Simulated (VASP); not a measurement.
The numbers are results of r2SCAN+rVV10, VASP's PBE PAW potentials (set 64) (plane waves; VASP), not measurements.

Input for VASP

**KPOINTS**
```
Automatic mesh
0
Gamma
7 7 2
0 0 0
```

INCAR:
```
! general
SYSTEM  =WSe2
PREC    =Accurate
ENCUT   =520
LREAL   =.FALSE.
LASPH   =.TRUE.

! electronic loop
EDIFF   =1E-6
NELM    =100
ALGO    =Normal
LMAXMIX =6
LMIXTAU =.TRUE.

! smearing
ISMEAR  =0
SIGMA   =0.05

! functional
METAGGA =R2SCAN
LUSE_VDW=.TRUE.
BPARAM  =11.95
CPARAM  =0.0093

! ions
IBRION  =2
NSW     =60
ISIF    =3
EDIFFG  =-0.02

! output
LWAVE   =.FALSE.
LCHARG  =.FALSE.
```

File POSCAR:
```
WSe2
1.0
  1.6498914260  -2.8576954466   0.0000000000
  1.6498914260   2.8576954466   0.0000000000
  0.0000000000   0.0000000000  13.1598652021
W Se
2 4
Cartesian
  1.6498914260   0.9525670540   3.2899663005
  1.6498914260  -0.9525670540   9.8698989016
  1.6498914260   0.9525670540  11.5365736287
  1.6498914260  -0.9525670540   4.9566410277
  1.6498914260  -0.9525670540   1.6232915734
  1.6498914260   0.9525670540   8.2032241744
```

POTCAR, in this order: W_sv Se (PBE.64 set). Program: vasp_std.

What VASP printed:

File OUTCAR:
```
 ion  position               nearest neighbor table
   1  0.333  0.667  0.250-   4 2.53   5 2.53   4 2.53   5 2.53   4 2.53   5 2.53
   2  0.667  0.333  0.750-   3 2.53   6 2.53   3 2.53   6 2.53   3 2.53   6 2.53
   3  0.333  0.667  0.877-   2 2.53   2 2.53   2 2.53
   4  0.667  0.333  0.377-   1 2.53   1 2.53   1 2.53
   5  0.667  0.333  0.123-   1 2.53   1 2.53   1 2.53
   6  0.333  0.667  0.623-   2 2.53   2 2.53   2 2.53
  LATTYP: Found a hexagonal cell.
 ALAT       =     3.2997825660
 C/A-ratio  =     3.9881007123
 Subroutine PRICEL returns:
 Original cell was already a primitive cell.
 Subroutine GETGRP returns: Found 24 space group operations
The static configuration has the point symmetry D_3d.
 The point group associated with its full space group is D_6h.
The dynamic configuration has the point symmetry D_3d.
 Subroutine INISYM returns: Found 24 space group operations
 Subroutine IBZKPT returns following result:
 Found     16 irreducible k-points:

 Following reciprocal coordinates:
            Coordinates               Weight
  0.000000  0.000000  0.000000      1.000000
  0.142857  0.000000  0.000000      6.000000
  0.285714  0.000000  0.000000      6.000000
  0.428571  0.000000  0.000000      6.000000
  0.142857  0.142857  0.000000      6.000000
  0.285714  0.142857  0.000000     12.000000
  0.428571  0.142857  0.000000      6.000000
  0.285714  0.285714  0.000000      6.000000
  0.000000  0.000000  0.500000      1.000000
  0.142857  0.000000  0.500000      6.000000
  0.285714  0.000000  0.500000      6.000000
  0.428571  0.000000  0.500000      6.000000
  0.142857  0.142857  0.500000      6.000000
  0.285714  0.142857  0.500000     12.000000
  0.428571  0.142857  0.500000      6.000000
  0.285714  0.285714  0.500000      6.000000
   k-points           NKPTS =     16   k-points in BZ     NKDIM =     16   number of bands    NBANDS=     31
   number of dos      NEDOS =    301   number of ions     NIONS =      6
...
```

File OSZICAR:
```
       N       E                     dE             d eps       ncg     rms          rms(c)
DAV:   1     0.387768175872E+03    0.38777E+03   -0.28997E+04  1120   0.167E+03
DAV:   2    -0.141501248306E+03   -0.52927E+03   -0.51877E+03  1199   0.438E+02
DAV:   3    -0.175215861443E+03   -0.33715E+02   -0.33429E+02  1207   0.989E+01
DAV:   4    -0.176028257988E+03   -0.81240E+00   -0.80946E+00  1256   0.155E+01
DAV:   5    -0.176046167266E+03   -0.17909E-01   -0.17903E-01  1228   0.221E+00    0.324E+01
DAV:   6    -0.170389226918E+03    0.56569E+01   -0.10657E+01  1250   0.244E+01    0.100E+01
DAV:   7    -0.165295100556E+03    0.50941E+01   -0.31146E+00  1232   0.818E+00    0.414E+00
DAV:   8    -0.164945506682E+03    0.34959E+00   -0.83322E-01  1285   0.621E+00    0.136E+00
DAV:   9    -0.163220338969E+03    0.17252E+01   -0.22076E-01  1084   0.353E+00    0.659E-01
DAV:  10    -0.162612836367E+03    0.60750E+00   -0.73071E-02  1154   0.197E+00    0.256E-01
DAV:  11    -0.162179062564E+03    0.43377E+00   -0.22221E-01  1041   0.322E+00    0.309E-01
DAV:  12    -0.162365960129E+03   -0.18690E+00   -0.72984E-02  1083   0.179E+00    0.281E-01
DAV:  13    -0.162542662223E+03   -0.17670E+00   -0.47198E-02  1062   0.148E+00    0.156E-01
DAV:  14    -0.162553188596E+03   -0.10526E-01   -0.12401E-02  1167   0.895E-01    0.725E-02
DAV:  15    -0.162560594453E+03   -0.74059E-02   -0.87886E-03  1048   0.708E-01    0.554E-02
DAV:  16    -0.162558945766E+03    0.16487E-02   -0.14694E-03  1167   0.240E-01    0.430E-02
DAV:  17    -0.162561006713E+03   -0.20609E-02   -0.12007E-03  1104   0.220E-01    0.257E-02
DAV:  18    -0.162561119657E+03   -0.11294E-03   -0.35863E-04  1323   0.108E-01    0.138E-02
DAV:  19    -0.162561118481E+03    0.11754E-05   -0.12613E-04  1132   0.660E-02    0.154E-02
DAV:  20    -0.162561142045E+03   -0.23563E-04   -0.41003E-06  1144   0.128E-02    0.113E-02
DAV:  21    -0.162561175290E+03   -0.33245E-04   -0.12017E-05   955   0.242E-02    0.705E-03
DAV:  22    -0.162561174900E+03    0.38926E-06   -0.90773E-06  1135   0.144E-02
   1 F= -.16256117E+03 E0= -.16256117E+03  d E =-.162561E+03
       N       E                     dE             d eps       ncg     rms          rms(c)
DAV:   1    -0.162594172615E+03   -0.32997E-01   -0.10014E+00  1027   0.877E+00    0.213E+00
DAV:   2    -0.162563892685E+03    0.30280E-01   -0.15674E-01  1130   0.271E+00    0.541E-01
DAV:   3    -0.162557552760E+03    0.63399E-02   -0.26065E-02  1233   0.725E-01    0.226E-01
DAV:   4    -0.162556894461E+03    0.65830E-03   -0.43714E-03  1148   0.418E-01    0.163E-01
DAV:   5    -0.162557754915E+03   -0.86045E-03   -0.83196E-04  1219   0.233E-01    0.913E-02
DAV:   6    -0.162558370323E+03   -0.61541E-03   -0.11257E-03  1113   0.215E-01    0.213E-02
DAV:   7    -0.162558418771E+03   -0.48448E-04   -0.27679E-04  1140   0.125E-01    0.140E-02
DAV:   8    -0.162558504283E+03   -0.85512E-04   -0.26873E-05  1153   0.403E-02    0.635E-03
DAV:   9    -0.162558522086E+03   -0.17802E-04   -0.13837E-05  1172   0.281E-02    0.186E-03
DAV:  10    -0.162558527609E+03   -0.55233E-05   -0.27194E-06   919   0.135E-02    0.155E-03
DAV:  11    -0.162558525150E+03    0.24593E-05   -0.89647E-07   643   0.803E-03    0.824E-04
DAV:  12    -0.162558525842E+03   -0.69266E-06   -0.25839E-07   622   0.367E-03
   2 F= -.16255853E+03 E0= -.16255853E+03  d E =0.264906E-02
       N       E                     dE             d eps       ncg     rms          rms(c)
DAV:   1    -0.162578005217E+03   -0.19480E-01   -0.45341E-01  1020   0.587E+00    0.146E+00
DAV:   2    -0.162564116165E+03    0.13889E-01   -0.67452E-02  1116   0.180E+00    0.361E-01
DAV:   3    -0.162561493631E+03    0.26225E-02   -0.10670E-02  1156   0.476E-01    0.148E-01
DAV:   4    -0.162561099361E+03    0.39427E-03   -0.17741E-03  1146   0.270E-01    0.114E-01
DAV:   5    -0.162561639938E+03   -0.54058E-03   -0.39417E-04  1126   0.164E-01    0.631E-02
DAV:   6    -0.162561896766E+03   -0.25683E-03   -0.49817E-04  1148   0.147E-01    0.132E-02
DAV:   7    -0.162561949573E+03   -0.52807E-04   -0.12354E-04  1112   0.849E-02    0.946E-03
DAV:   8    -0.162561976616E+03   -0.27043E-04   -0.11445E-05  1160   0.266E-02    0.440E-03
DAV:   9    -0.162561984914E+03   -0.82975E-05   -0.54835E-06  1001   0.184E-02    0.112E-03
DAV:  10    -0.162561982690E+03    0.22234E-05   -0.97626E-07   629   0.885E-03    0.799E-04
DAV:  11    -0.162561985025E+03   -0.23351E-05   -0.29498E-07   580   0.439E-03    0.395E-04
DAV:  12    -0.162561984831E+03    0.19465E-06   -0.81992E-08   559   0.212E-03
   3 F= -.16256198E+03 E0= -.16256198E+03  d E =-.809931E-03
```

**OUTCAR**
```
------------------------ aborting loop because EDIFF is reached ----------------------------------------
  FORCE on cell =-STRESS in cart. coord.  units (eV):
  Direction    XX          YY          ZZ          XY          YZ          ZX
  --------------------------------------------------------------------------------------
  Total        0.0678537      0.0678537     -0.0994515      0.0000000     -0.0000000     -0.0000000
  in kB        0.8731098      0.8731096     -1.2796947      0.0000000     -0.0000000     -0.0000000
  external PRESSURE =       0.1555082 kB  Pullay stress =       0.0000000 kB
  volume of cell :      124.51
      direct lattice vectors                 reciprocal lattice vectors
     1.651896366 -2.861168104 -0.000000000     0.302682426 -0.174753800 -0.000000000
     1.651896366  2.861168104 -0.000000000     0.302682426  0.174753800 -0.000000000
     0.000000000  0.000000000 13.172231930     0.000000000  0.000000000  0.075917279
 POSITION                                       TOTAL-FORCE (eV/Angst)
 -----------------------------------------------------------------------------------
      1.65190      0.95372      3.29306         0.000000     -0.000000      0.000000
      1.65190     -0.95372      9.87917        -0.000000      0.000000      0.000000
      1.65190      0.95372     11.54820        -0.000000     -0.000000     -0.016869
      1.65190     -0.95372      4.96208        -0.000000      0.000000     -0.016869
      1.65190     -0.95372      1.62403        -0.000000      0.000000      0.016869
      1.65190      0.95372      8.21015        -0.000000     -0.000000      0.016869
 -----------------------------------------------------------------------------------
    total drift:                                0.000144      0.001064     -0.000033
  FREE ENERGIE OF THE ION-ELECTRON SYSTEM (eV)
  ---------------------------------------------------
  free  energy   TOTEN  =      -162.5619848308 eV

  energy  without entropy=     -162.5619848308  energy(sigma->0) =     -162.56198483

 reached required accuracy - stopping structural energy minimisation
```
(Selected blocks of OUTCAR.)

File CONTCAR:
```
WSe2
   1.00000000000000
     1.6518963662648924   -2.8611681038011469   -0.0000000000000000
     1.6518963662648924    2.8611681038011469   -0.0000000000000000
     0.0000000000000000    0.0000000000000000   13.1722319296850472
  W               Se
     2     4
Direct
     0.3333330000000032    0.6666669999999968    0.2500000000000000
     0.6666669999999968    0.3333330000000032    0.7500000000000000
     0.3333330000000032    0.6666669999999968    0.8767078224656704
     0.6666669999999968    0.3333330000000032    0.3767078224656704
     0.6666669999999968    0.3333330000000032    0.1232921775343296
     0.3333330000000032    0.6666669999999968    0.6232921775343296
```

### OUTCAR
```
 val. band max:        5.8023388944   @ k =   0.0000   0.0000   0.0000

 cond. band min:       7.0714620460   @ k =   0.1429   0.1429   0.0000


 Fermi energy:         6.1696331561

 k-point     1 :       0.0000    0.0000    0.0000
  band No.  band energies     occupation
      1     -70.5004      2.00000
      2     -70.5004      2.00000
      3     -34.0862      2.00000
      4     -34.0862      2.00000
      5     -33.9714      2.00000
      6     -33.9714      2.00000
      7     -33.9714      2.00000
      8     -33.9714      2.00000
      9     -10.0519      2.00000
     10      -9.8465      2.00000
     11      -8.7795      2.00000
     12      -8.4282      2.00000
     13      -1.4970      2.00000
     14      -0.4971      2.00000
     15       2.1675      2.00000
     16       2.9598      2.00000
     17       2.9598      2.00000
     18       2.9748      2.00000
     19       2.9748      2.00000
     20       4.1177      2.00000
     21       4.1178      2.00000
     22       4.1635      2.00000
     23       4.1636      2.00000
     24       4.5137      2.00000
     25       4.7524      2.00000
     26       5.8023      2.00000
     27       8.5618      0.00000
     28       8.5618      0.00000
     29       8.6029      0.00000
     30       8.6029      0.00000
     31       8.6615      0.00000

 k-point     2 :       0.1429    0.0000    0.0000
  band No.  band energies     occupation
      1     -70.4983      2.00000
      2     -70.4983      2.00000
      3     -34.0773      2.00000
      4     -34.0773      2.00000
      5     -34.0171      2.00000
      6     -34.0171      2.00000
      7     -33.9821      2.00000
      8     -33.9821      2.00000
      9      -9.7398      2.00000
     10      -9.5369      2.00000
     11      -8.6130      2.00000
     12      -8.2879      2.00000
     13      -1.1044      2.00000
     14      -0.1121      2.00000
     15       1.8521      2.00000
     16       2.1032      2.00000
     17       2.1463      2.00000
...
```

Unless said otherwise, spin-orbit coupling is left out, though it shifts the bands of the heavy elements here.

The compound is WSe2 in the 2H layered structure. This run relaxes it. The band edges printed are only the highest and lowest levels on the 7×7×2 mesh, which skips K and can miss the exact conduction-band minimum between Γ and K, so the gap between them is an upper bound for this level. Symmetry was kept, so distortions that lower it aren't found. The start is the result of an earlier pass.
